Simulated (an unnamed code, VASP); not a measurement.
# ZnW (W-Zn-Zn-W stack, (100) layers) in two plane-wave programs, part 2 of 2

Aim: how closely do two programs agree when they are given the same cell, functional and k mesh? The cell is taken from a series of runs on this material, whose earlier steps may have relaxed, scaled, displaced or heated it; both programs get it as it stands.

VASP 6.6.1 and the unnamed code.

So far: Starting point; the unnamed code: zone-centre phonons, PBE.

## Step 3: VASP: zone-centre phonons, PBE

Level of this step: PBE; plane waves and PAW (W, Zn) (VASP).

The same cell, functional, mesh and smearing now go to VASP, with its own data sets.

Lines of VASP's logs that name or quote its potential files are left out.

Contents of INCAR:

```
SYSTEM = ZnW
PREC = Accurate
ENCUT = 600
EDIFF = 1E-08
NELM = 120
ISMEAR = 1
SIGMA = 0.2
LREAL = .FALSE.
ALGO = Normal
GGA = PE
NBANDS = 24
LASPH = .TRUE.
LORBIT = 11
LWAVE = .FALSE.
LCHARG = .FALSE.
ISIF = 2
IBRION = 8
GGA_COMPAT = .FALSE.
NELMDL = -8
```

Contents of POSCAR:

```
ZnW
1.0
    2.6031648190      0.0000000000      0.0000000000
    0.0000000000      2.6031648190      0.0000000000
    0.0000000000      0.0000000000     35.5773943932
W Zn
2 2
Direct
    0.0000000000      0.0000000000      0.1483719764
    0.5000000000      0.5000000000      0.3263311402
    0.5000000000      0.5000000000      0.2074623857
    0.0000000000      0.0000000000      0.2672407309
```

Contents of KPOINTS:

```
Automatic mesh
0
Gamma
6 6 1
0 0 0
```

The projector-augmented-wave data sets are W and Zn (PBE family, release 64).

Launch:

```sh
$ mpirun -np 1 vasp_std
```

Numbers of over 12 decimals in the logs are rounded to 6 here.

Log:

```text
[banner, memory and clock lines left out]
running    1 mpi-ranks, on    1 nodes
 distrk:  each k-point on    1 cores,    1 groups
 distr:  one band on    1 cores,    1 groups

 POSCAR found type information on POSCAR W Zn
 POSCAR found :  2 types and       4 ions
 LDA part: xc-table for (Slater+PW92), standard interpolation
 POSCAR, INCAR and KPOINTS ok, starting setup
 FFT: planning ... GRIDC
 FFT: planning ... GRID_SOFT
 FFT: planning ... GRID
 WAVECAR not read
 entering main loop
       N       E                     dE             d eps       ncg     rms          rms(c)
DAV:   1     0.210610792281E+03    0.21061E+03   -0.16241E+04   488   0.144E+03
DAV:   2    -0.699593518502E+01   -0.21761E+03   -0.20884E+03   624   0.304E+02
DAV:   3    -0.259220573925E+02   -0.18926E+02   -0.18678E+02   608   0.991E+01
DAV:   4    -0.263563137289E+02   -0.43426E+00   -0.43204E+00   632   0.145E+01
DAV:   5    -0.263694649617E+02   -0.13151E-01   -0.13139E-01   664   0.196E+00
DAV:   6    -0.263698453716E+02   -0.38041E-03   -0.38039E-03   680   0.300E-01
DAV:   7    -0.263698528863E+02   -0.75147E-05   -0.75145E-05   656   0.401E-02
DAV:   8    -0.263698532887E+02   -0.40242E-06   -0.40237E-06   680   0.719E-03    0.225E+01
DAV:   9    -0.250066425511E+02    0.13632E+01   -0.41004E+00   632   0.445E+01    0.137E+01
DAV:  10    -0.248014338751E+02    0.20521E+00   -0.32026E+00   632   0.216E+01    0.255E+00
DAV:  11    -0.246426310445E+02    0.15880E+00   -0.11301E+00   648   0.175E+01    0.960E-01
DAV:  12    -0.246405449106E+02    0.20861E-02   -0.67021E-02   536   0.240E+00    0.619E-01
DAV:  13    -0.246388437214E+02    0.17012E-02   -0.10599E-02   648   0.916E-01    0.315E-01
DAV:  14    -0.246384640314E+02    0.37969E-03   -0.30343E-03   568   0.473E-01    0.130E-01
[...]
DAV:  23    -0.246386157356E+02   -0.28371E-05   -0.13458E-07   416   0.110E-03    0.534E-04
DAV:  24    -0.246386181977E+02   -0.24621E-05   -0.61861E-08   360   0.977E-04    0.256E-04
DAV:  25    -0.246386202428E+02   -0.20450E-05   -0.76057E-08   384   0.767E-04    0.122E-04
DAV:  26    -0.246386208787E+02   -0.63595E-06   -0.15269E-08   328   0.380E-04    0.109E-04
DAV:  27    -0.246386212914E+02   -0.41270E-06   -0.10031E-08   320   0.192E-04    0.165E-04
DAV:  28    -0.246386213906E+02   -0.99147E-07   -0.12788E-09   320   0.953E-05    0.769E-05
DAV:  29    -0.246386214399E+02   -0.49340E-07   -0.35521E-10   320   0.673E-05    0.606E-05
DAV:  30    -0.246386214482E+02   -0.83260E-08    0.76867E-11   312   0.353E-05
   1 F= -.24638621E+02 E0= -.24642722E+02  d E =0.123025E-01
 Linear response reoptimize wavefunctions to high precision
DAV:   1    -0.246386214569E+02   -0.86184E-08    0.94271E-11   312   0.226E-05
DAV:   2    -0.246386214569E+02    0.00000E+00    0.13714E-10   312   0.753E-06
 Linear response DOF=           4
 Linear response progress:
  Degree of freedom:   1/  4
       N       E                     dE             d eps       ncg     rms          rms(c)
RMM:   1    -0.109957327236E+00   -0.10996E+00   -0.78955E-02  1292   0.123E+00
RMM:   2    -0.110040272958E+00   -0.82946E-04   -0.44572E-03  1158   0.275E-01    0.157E-01
RMM:   3    -0.109114496087E+00    0.92578E-03   -0.47737E-04  1208   0.943E-02    0.935E-02
RMM:   4    -0.108637621160E+00    0.47687E-03   -0.78343E-04  1247   0.105E-01    0.185E-02
RMM:   5    -0.108644650920E+00   -0.70298E-05   -0.15090E-05  1321   0.165E-02    0.155E-02
RMM:   6    -0.108651286490E+00   -0.66356E-05   -0.46315E-06  1351   0.831E-03    0.151E-02
RMM:   7    -0.108648003260E+00    0.32832E-05   -0.23676E-06  1292   0.726E-03    0.239E-03
RMM:   8    -0.108650155100E+00   -0.21518E-05   -0.55360E-07  1292   0.275E-03    0.499E-04
RMM:   9    -0.108650623110E+00   -0.46801E-06   -0.58270E-08  1381   0.701E-04    0.281E-04
RMM:  10    -0.108651124380E+00   -0.50127E-06   -0.86718E-09  1342   0.408E-04    0.698E-05
RMM:  11    -0.108651068180E+00    0.56200E-07   -0.54755E-09  1348   0.192E-04    0.347E-05
RMM:  12    -0.108650962321E+00    0.10586E-06    0.32362E-09  1349   0.964E-05    0.184E-05
RMM:  13    -0.108650923703E+00    0.38619E-07    0.45011E-09  1480   0.587E-05    0.981E-06
RMM:  14    -0.108650891702E+00    0.32001E-07   -0.57573E-09  1461   0.488E-05    0.309E-06
RMM:  15    -0.108650877817E+00    0.13885E-07   -0.12068E-08  1423   0.442E-05    0.113E-06
RMM:  16    -0.108650878499E+00   -0.68194E-09    0.37546E-09  1286   0.417E-05    0.614E-07
 first order change of Fermi-energy  -0.24691E-02
 force on displaced ion       1 direction 1 :  -1.807   0.000  -0.004
 Linear response progress:
  Degree of freedom:   2/  4
       N       E                     dE             d eps       ncg     rms          rms(c)
RMM:   1    -0.165890696321E+00   -0.16589E+00   -0.67831E-02  1081   0.144E+00
RMM:   2    -0.163796030766E+00    0.20947E-02   -0.55987E-03   686   0.533E-01    0.183E-01
RMM:   3    -0.163876526804E+00   -0.80496E-04   -0.82850E-04   761   0.186E-01    0.101E-01
RMM:   4    -0.165595534066E+00   -0.17190E-02   -0.70687E-04   771   0.140E-01    0.234E-01
RMM:   5    -0.163866657327E+00    0.17289E-02   -0.51234E-04   816   0.103E-01    0.341E-02
RMM:   6    -0.163855931961E+00    0.10725E-04   -0.31647E-05   715   0.404E-02    0.949E-03
RMM:   7    -0.163832268566E+00    0.23663E-04   -0.68769E-06   743   0.202E-02    0.425E-03
RMM:   8    -0.163826741248E+00    0.55273E-05   -0.12062E-06   859   0.606E-03    0.181E-03
RMM:   9    -0.163821260153E+00    0.54811E-05    0.67945E-07   746   0.253E-03    0.459E-04
RMM:  10    -0.163820198933E+00    0.10612E-05    0.72298E-08   804   0.979E-04    0.211E-04
RMM:  11    -0.163819089833E+00    0.11091E-05   -0.11102E-07   771   0.423E-04    0.100E-04
RMM:  12    -0.163818800965E+00    0.28887E-06   -0.57732E-08   835   0.198E-04    0.745E-05
RMM:  13    -0.163818428857E+00    0.37211E-06   -0.53779E-08   877   0.131E-04    0.309E-05
RMM:  14    -0.163818318542E+00    0.11031E-06   -0.17808E-08   793   0.774E-05    0.220E-05
RMM:  15    -0.163818255225E+00    0.63317E-07   -0.44874E-09   899   0.847E-05    0.978E-06
RMM:  16    -0.163818239923E+00    0.15302E-07    0.10254E-08   859   0.451E-05    0.806E-06
RMM:  17    -0.163818262369E+00   -0.22445E-07    0.16017E-08   909   0.356E-05    0.370E-06
RMM:  18    -0.163818269072E+00   -0.67038E-08    0.19137E-08   900   0.380E-05    0.273E-06
 first order change of Fermi-energy   0.24575E+00
 force on displaced ion       1 direction 3 :   0.000   0.000  -5.793
 Linear response progress:
  Degree of freedom:   3/  4
       N       E                     dE             d eps       ncg     rms          rms(c)
RMM:   1    -0.202077825713E+00   -0.20208E+00    0.15594E-02  1138   0.185E+00
RMM:   2    -0.201885964725E+00    0.19186E-03   -0.84021E-04  1105   0.255E-01    0.433E-02
RMM:   3    -0.201703092000E+00    0.18287E-03   -0.88062E-05  1326   0.482E-02    0.267E-02
RMM:   4    -0.201475663444E+00    0.22743E-03   -0.35286E-05  1294   0.367E-02    0.376E-03
RMM:   5    -0.201490516323E+00   -0.14853E-04   -0.31301E-06  1365   0.702E-03    0.554E-03
RMM:   6    -0.201498903068E+00   -0.83867E-05   -0.70346E-07  1372   0.385E-03    0.139E-03
RMM:   7    -0.201499465241E+00   -0.56217E-06   -0.11448E-07  1399   0.148E-03    0.231E-04
RMM:   8    -0.201497412497E+00    0.20527E-05   -0.14216E-08  1431   0.506E-04    0.113E-04
RMM:   9    -0.201496959811E+00    0.45269E-06   -0.36310E-09  1334   0.265E-04    0.330E-05
RMM:  10    -0.201496861668E+00    0.98143E-07    0.11616E-08  1478   0.127E-04    0.945E-06
RMM:  11    -0.201496865454E+00   -0.37857E-08   -0.34348E-09  1426   0.711E-05    0.380E-06
 first order change of Fermi-energy  -0.70345E-04
 force on displaced ion       3 direction 1 :  -1.929   0.000   0.001
 Linear response progress:
  Degree of freedom:   4/  4
       N       E                     dE             d eps       ncg     rms          rms(c)
RMM:   1    -0.234502140002E+00   -0.23450E+00    0.18772E-02   729   0.198E+00
RMM:   2    -0.233452740717E+00    0.10494E-02   -0.14767E-03   716   0.327E-01    0.142E-01
RMM:   3    -0.233567876965E+00   -0.11514E-03   -0.37512E-04   773   0.105E-01    0.122E-01
RMM:   4    -0.233676370190E+00   -0.10849E-03   -0.28351E-04   838   0.805E-02    0.146E-01
RMM:   5    -0.233160991674E+00    0.51538E-03   -0.16585E-04   762   0.841E-02    0.178E-02
RMM:   6    -0.233141300855E+00    0.19691E-04   -0.30356E-05   717   0.451E-02    0.753E-03
RMM:   7    -0.233144072176E+00   -0.27713E-05   -0.67080E-06   841   0.116E-02    0.281E-03
RMM:   8    -0.233146732664E+00   -0.26605E-05   -0.18243E-07   765   0.430E-03    0.839E-04
RMM:   9    -0.233148755463E+00   -0.20228E-05   -0.24066E-07   848   0.160E-03    0.386E-04
RMM:  10    -0.233148128704E+00    0.62676E-06    0.21298E-08   788   0.802E-04    0.219E-04
RMM:  11    -0.233147416537E+00    0.71217E-06    0.72127E-08   884   0.326E-04    0.657E-05
RMM:  12    -0.233147319708E+00    0.96829E-07    0.15141E-07   893   0.129E-04    0.347E-05
RMM:  13    -0.233147336657E+00   -0.16949E-07    0.92062E-09   813   0.133E-04    0.251E-05
RMM:  14    -0.233147395849E+00   -0.59192E-07    0.80999E-09   821   0.112E-04    0.144E-05
RMM:  15    -0.233147438742E+00   -0.42894E-07    0.33987E-08   917   0.812E-05    0.796E-06
RMM:  16    -0.233147483278E+00   -0.44536E-07    0.19124E-09   867   0.676E-05    0.483E-06
RMM:  17    -0.233147474136E+00    0.91420E-08    0.11692E-08   923   0.625E-05    0.399E-06
 first order change of Fermi-energy  -0.72846E+00
 force on displaced ion       3 direction 3 :   0.000  -0.000  -7.190
 Linear response finished
```

From OUTCAR (step 3):

```text
ion  position               nearest neighbor table
   1  0.000  0.000  0.148-   3 2.79   3 2.79   3 2.79   3 2.79
   2  0.500  0.500  0.326-   4 2.79   4 2.79   4 2.79   4 2.79
   3  0.500  0.500  0.207-   1 2.79   1 2.79   1 2.79   1 2.79   4 2.81   4 2.81   4 2.81   4 2.81

  LATTYP: Found a simple tetragonal cell.
 ALAT       =     2.6031648190
 C/A-ratio  =    13.6669772630

 Subroutine GETGRP returns: Found 16 space group operations
 (whereof  8 operations were pure point group operations)

The static configuration has the point symmetry C_4v.
 The point group associated with its full space group is D_4h.

 Found     10 irreducible k-points:

   k-points           NKPTS =     10   k-points in BZ     NKDIM =     10   number of bands    NBANDS=     24

   dimension x,y,z NGX =    24 NGY =   24 NGZ =  288
   dimension x,y,z NGXF=    48 NGYF=   48 NGZF=  576

   ENCUT  =  600.0 eV  44.10 Ry    6.64 a.u.   5.20  5.20 71.06*2*pi/ulx,y,z

   NELECT =      36.0000    total number of electrons

 k-points in reciprocal lattice and weights: Automatic mesh
   0.00000000  0.00000000  0.00000000       0.028
   0.16666667  0.00000000  0.00000000       0.111
   0.33333333  0.00000000  0.00000000       0.111
   0.50000000  0.00000000  0.00000000       0.056
   0.16666667  0.16666667  0.00000000       0.111
   0.33333333  0.16666667  0.00000000       0.222
   0.50000000  0.16666667  0.00000000       0.111
   0.33333333  0.33333333  0.00000000       0.111
   0.50000000  0.33333333  0.00000000       0.111
   0.50000000  0.50000000  0.00000000       0.028

 average (electrostatic) potential at core
       1 -48.2104       2 -48.2103       3 -42.7866       4 -42.7865

  Total       -1.1103621     -1.1103621     -0.0864093      0.0000000      0.0000000      0.0000000
  in kB       -7.3790039     -7.3790039     -0.5742402      0.0000000      0.0000000      0.0000000
  external PRESSURE =      -5.1107493 kB  Pullay stress =       0.0000000 kB

  energy-cutoff  :      600.00
  volume of cell :      241.09
      direct lattice vectors                 reciprocal lattice vectors
     2.603164819  0.000000000  0.000000000     0.384147785  0.000000000  0.000000000
     0.000000000  2.603164819  0.000000000     0.000000000  0.384147785  0.000000000
     0.000000000  0.000000000 35.577394393     0.000000000  0.000000000  0.028107736

 POSITION                                       TOTAL-FORCE (eV/Angst)
 -----------------------------------------------------------------------------------
      0.00000      0.00000      5.27869        -0.000000     -0.000000      0.058269
      1.30158      1.30158     11.61001         0.000000      0.000000     -0.058269
      1.30158      1.30158      7.38097         0.000000     -0.000000     -0.141674
      0.00000      0.00000      9.50773        -0.000000     -0.000000      0.141674
 -----------------------------------------------------------------------------------
    total drift:                                0.000000      0.000000      0.000316

 Eigenvectors and eigenvalues of the dynamical matrix
 ----------------------------------------------------

   1 f  =    6.122067 THz    38.466079 2PiTHz  204.210160 cm-1    25.318822 meV
             X         Y         Z           dx          dy          dz
      0.000000  0.000000  5.278688    -0.000000    0.000000    0.260137
      1.301582  1.301582 11.610012    -0.000000    0.000000   -0.260137
      1.301582  1.301582  7.380971    -0.000000    0.000000   -0.657517
      0.000000  0.000000  9.507729     0.000000   -0.000000    0.657517

   2 f  =    5.335321 THz    33.522810 2PiTHz  177.967149 cm-1    22.065104 meV
             X         Y         Z           dx          dy          dz
      0.000000  0.000000  5.278688     0.000000    0.000000    0.364427
      1.301582  1.301582 11.610012    -0.000000   -0.000000    0.364427
      1.301582  1.301582  7.380971    -0.000000   -0.000000   -0.605965
      0.000000  0.000000  9.507729     0.000000    0.000000   -0.605965

   3 f  =    3.144177 THz    19.755448 2PiTHz  104.878463 cm-1    13.003266 meV
             X         Y         Z           dx          dy          dz
      0.000000  0.000000  5.278688     0.281916   -0.098829   -0.000000
      1.301582  1.301582 11.610012    -0.281916    0.098829   -0.000000
      1.301582  1.301582  7.380971    -0.604815    0.212026    0.000000
      0.000000  0.000000  9.507729     0.604815   -0.212026    0.000000

   4 f  =    3.144177 THz    19.755448 2PiTHz  104.878463 cm-1    13.003266 meV
             X         Y         Z           dx          dy          dz
      0.000000  0.000000  5.278688     0.098829    0.281916   -0.000000
      1.301582  1.301582 11.610012    -0.098829   -0.281916    0.000000
      1.301582  1.301582  7.380971    -0.212026   -0.604815    0.000000
      0.000000  0.000000  9.507729     0.212026    0.604815    0.000000

   5 f  =    2.898983 THz    18.214845 2PiTHz   96.699651 cm-1    11.989223 meV
             X         Y         Z           dx          dy          dz
      0.000000  0.000000  5.278688    -0.348862    0.116504   -0.000000
      1.301582  1.301582 11.610012    -0.348862    0.116504   -0.000000
      1.301582  1.301582  7.380971     0.572824   -0.191297    0.000000
      0.000000  0.000000  9.507729     0.572824   -0.191297   -0.000000

   6 f  =    2.898983 THz    18.214845 2PiTHz   96.699651 cm-1    11.989223 meV
             X         Y         Z           dx          dy          dz
      0.000000  0.000000  5.278688    -0.116504   -0.348862   -0.000000
      1.301582  1.301582 11.610012    -0.116504   -0.348862    0.000000
      1.301582  1.301582  7.380971     0.191297    0.572824    0.000000
      0.000000  0.000000  9.507729     0.191297    0.572824    0.000000

   7 f  =    1.789311 THz    11.242571 2PiTHz   59.684982 cm-1     7.399991 meV
             X         Y         Z           dx          dy          dz
      0.000000  0.000000  5.278688    -0.000000   -0.000000   -0.657517
      1.301582  1.301582 11.610012     0.000000    0.000000    0.657517
      1.301582  1.301582  7.380971    -0.000000   -0.000000   -0.260137
      0.000000  0.000000  9.507729     0.000000   -0.000000    0.260137

   8 f  =    0.965821 THz     6.068431 2PiTHz   32.216313 cm-1     3.994312 meV
             X         Y         Z           dx          dy          dz
      0.000000  0.000000  5.278688    -0.325930   -0.551838    0.000000
      1.301582  1.301582 11.610012     0.325930    0.551838   -0.000000
      1.301582  1.301582  7.380971    -0.151922   -0.257222    0.000000
      0.000000  0.000000  9.507729     0.151922    0.257222    0.000000

   9 f  =    0.965821 THz     6.068431 2PiTHz   32.216313 cm-1     3.994312 meV
             X         Y         Z           dx          dy          dz
      0.000000  0.000000  5.278688    -0.551838    0.325930   -0.000000
      1.301582  1.301582 11.610012     0.551838   -0.325930   -0.000000
      1.301582  1.301582  7.380971    -0.257222    0.151922   -0.000000
      0.000000  0.000000  9.507729     0.257222   -0.151922   -0.000000

  10 f/i=    0.019704 THz     0.123805 2PiTHz    0.657259 cm-1     0.081490 meV
             X         Y         Z           dx          dy          dz
      0.000000  0.000000  5.278688     0.000000    0.000000    0.605965
      1.301582  1.301582 11.610012     0.000000    0.000000    0.605965
      1.301582  1.301582  7.380971     0.000000    0.000000    0.364427
      0.000000  0.000000  9.507729     0.000000    0.000000    0.364427

  11 f/i=    0.026878 THz     0.168882 2PiTHz    0.896565 cm-1     0.111160 meV
             X         Y         Z           dx          dy          dz
      0.000000  0.000000  5.278688     0.056987    0.601228   -0.000000
      1.301582  1.301582 11.610012     0.056987    0.601228   -0.000000
      1.301582  1.301582  7.380971     0.034706    0.366160   -0.000000
      0.000000  0.000000  9.507729     0.034706    0.366160   -0.000000

  12 f/i=    0.026878 THz     0.168882 2PiTHz    0.896565 cm-1     0.111160 meV
             X         Y         Z           dx          dy          dz
      0.000000  0.000000  5.278688    -0.601228    0.056987   -0.000000
      1.301582  1.301582 11.610012    -0.601228    0.056987   -0.000000
      1.301582  1.301582  7.380971    -0.366160    0.034706   -0.000000
      0.000000  0.000000  9.507729    -0.366160    0.034706   -0.000000

 ELASTIC MODULI CONTR FROM IONIC RELAXATION (kBar)
 Direction    XX          YY          ZZ          XY          YZ          ZX
 --------------------------------------------------------------------------------
 XX         -84.8932    -84.8932   -196.4994      0.0000     -0.0000     -0.0000
 YY         -84.8932    -84.8932   -196.4994      0.0000     -0.0000     -0.0000
 ZZ        -196.4994   -196.4994   -454.9875      0.0000     -0.0000     -0.0000
 XY           0.0000      0.0000      0.0000      0.0000      0.0000      0.0000
 YZ          -0.0000     -0.0000     -0.0000      0.0000   -401.4719      0.0000
 ZX          -0.0000     -0.0000     -0.0000      0.0000      0.0000    -33.5186
 --------------------------------------------------------------------------------
```

Energies printed during the response cycles are not total energies of the cell. The data set W keeps the semicore shell frozen, which is cheaper and a little less accurate.

## Step 4: Comparison

Known differences besides the potentials themselves: the unnamed code cuts the interaction across the vacuum, VASP repeats the sheet without a dipole correction; VASP's run holds the zone centre alone; the data sets hold 52 valence electrons in the unnamed code (on its PAW soft_1 files) and 36 in VASP; the cutoff is 420 eV in the unnamed code and 600 eV in VASP. Total energies have different zeros and are not compared.

The two programs side by side:

```
                  quantity  unnamed  VASP  difference
optical mode 1 to 2 (cm⁻¹)    33.9   32.2        +1.6
     optical mode 3 (cm⁻¹)    60.4   59.7     +1.27 %
optical mode 4 to 5 (cm⁻¹)    98.4   96.7     +1.79 %
optical mode 6 to 7 (cm⁻¹)   107.3  104.9     +2.29 %
     optical mode 8 (cm⁻¹)   179.2  178.0     +0.68 %
     optical mode 9 (cm⁻¹)   205.6  204.2     +0.69 %
```

Modes are paired by rising frequency, not by their patterns, so a pair may set unlike modes beside each other; they are those without the splitting of longitudinal modes. Where the cell holds vacuum, a pressure given here is an average over it and none of the material.

## Step 5: Outcome

| Item | Value |
| --- | --- |
| r.m.s. difference of the optical zone-centre modes, each program's sorted by frequency (zone-centre phonons, PBE) | 1.7 cm⁻¹ |
| difference in optical mode 6 to 7 (zone-centre phonons, PBE) | +2.3 % |

The r.m.s. difference of the optical zone-centre modes, each program's sorted by frequency is 1.7 cm⁻¹ (zone-centre phonons, PBE). The data sets hold unlike numbers of valence electrons (52 in the unnamed code and 36 in VASP), so part of the differences may come from the potentials. Among the rows given in per cent, the largest difference of the zone-centre phonons, PBE pair is in optical mode 6 to 7, +2.3 %. Such differences can come from data sets, numerical settings and the points named under the comparisons, not from the functional's error against experiment.

[Lines on the potential files, build, host, timing and source positions are cut from VASP's logs without a mark.]

[Logs are printed without paths, hosts, clocks, repeated set-up lines and the standing remarks that a program may print on its own settings, such as how far it seeks lower states.]

[Hosts, paths, dates, database ids (printed as entryN), source tags and the programs' standing remarks are cut or masked in the printed files.]

[VASP runs that did not converge can be left out without a line of their own.]
